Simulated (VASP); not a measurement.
A hop in Co (hcp): H adatom between hollow sites of the close-packed face, in a supercell of 28 atoms. Nudged elastic band with 3 images between relaxed ends, without a climbing image, so the barrier is a lower bound. These are PBE GGA, VASP's PBE PAW potentials (set 64) (plane waves; VASP) values and carry that method's errors. Numerical set-up: PREC = Normal, LREAL = Auto, ISYM = 0, 400 eV cut-off, 2×2×1 Monkhorst-Pack mesh, first-order Methfessel-Paxton smearing of 0.10 eV, potentials Co H.

The cell holds a wide vacuum, so values per volume refer to the whole cell.

First end (POSCAR):

```
Co27H
1.0
     7.476800    0.000000    0.000000
     3.738400    6.475099    0.000000
     0.000000    0.000000   19.898983
Co H
27 1
Direct
     0.999935    0.999935    0.451030
     0.333254    0.000029    0.451199
     0.666653    0.000172    0.451183
     0.000029    0.333254    0.451199
     0.333259    0.333259    0.451801
     0.666975    0.333004    0.451658
     0.000172    0.666653    0.451183
     0.333004    0.666975    0.451658
     0.666605    0.666605    0.451267
     0.888433    0.222312    0.550503
     0.222457    0.222457    0.550640
     0.555497    0.222293    0.550875
     0.889283    0.555189    0.550449
     0.222293    0.555497    0.550875
     0.555404    0.555404    0.550756
     0.889134    0.889134    0.550369
     0.222312    0.888433    0.550503
     0.555189    0.889283    0.550449
     0.000223    0.000223    0.649293
     0.332734    0.000320    0.649477
     0.667183    0.999230    0.649477
     0.000320    0.332734    0.649476
     0.332839    0.332839    0.651043
     0.668036    0.332554    0.651006
     0.999230    0.667183    0.649477
     0.332554    0.668036    0.651006
     0.666952    0.666952    0.649307
     0.444485    0.444485    0.699540
```

Last end:

```
Co27H
1.0
     7.476800    0.000000    0.000000
     3.738400    6.475099    0.000000
     0.000000    0.000000   19.898983
Co H
27 1
Direct
     0.999749    0.999749    0.450775
     0.333353   -0.000074    0.451509
     0.667138   -0.000141    0.451050
    -0.000074    0.333353    0.451509
     0.333381    0.333381    0.451571
     0.666749    0.333244    0.451478
    -0.000141    0.667138    0.451050
     0.333244    0.666749    0.451478
     0.666650    0.666650    0.451579
     0.888725    0.221929    0.550360
     0.222230    0.222230    0.550743
     0.555697    0.222231    0.550505
     0.888845    0.555746    0.550480
     0.222231    0.555697    0.550505
     0.555421    0.555421    0.550830
     0.888899    0.888899    0.550726
     0.221929    0.888725    0.550360
     0.555746    0.888845    0.550480
    -0.000031   -0.000030    0.649221
     0.332856    0.000640    0.649530
     0.666995    0.999887    0.649437
     0.000640    0.332856    0.649530
     0.333117    0.333117    0.649503
     0.667302    0.332339    0.650987
     0.999887    0.666995    0.649437
     0.332339    0.667302    0.650987
     0.667132    0.667132    0.650943
     0.555549    0.555548    0.700135
```

Q: Predict the energy profile and the barrier.

A: 
```csv
image,path length (Å),E − E(first end) (eV)
0,0.00,0.000
1,0.37,0.080
2,0.73,0.146
3,1.10,0.083
4,1.46,0.009
```
The highest image is number 2 (counting the first end as 0), 0.73 Å along the path. The barrier is 0.15 eV forward and 0.14 eV back; the ends differ by 0.01 eV.

The cell is a thin slab with vacuum, built from Co (hcp): H adatom between hollow sites of the close-packed face.
